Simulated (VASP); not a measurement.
Energy against volume of ZrN (rock salt). The numbers are results of PBE GGA with D3 dispersion (Becke-Johnson damping), VASP's PBE PAW potentials (set 64) (plane waves; VASP), not measurements. Numerical set-up: 520 eV cut-off, 14×14×14 Γ-centred mesh, first-order Methfessel-Paxton smearing of 0.10 eV, potentials Zr_sv N.

| V (Å³/atom) | E (eV/atom) |
|---|---|
| 11.497 | -10.60083 |
| 11.853 | -10.61063 |
| 12.209 | -10.60288 |
| 12.564 | -10.58015 |

### Question
Fit these four points and predict the energy of the run at 11.142 Å³/atom.

### Answer
A cubic in V^(−2/3), the third-order Birch-Murnaghan form, passes through the four points with V0 = 11.86 Å³/atom and B0 = 261 GPa, and gives -10.5707 eV/atom there. The run gave -10.5704 eV/atom, +0.3 meV/atom from the fit; all five points give B0 = 262 GPa.

The compound is ZrN in the rock salt structure. It was relaxed first.
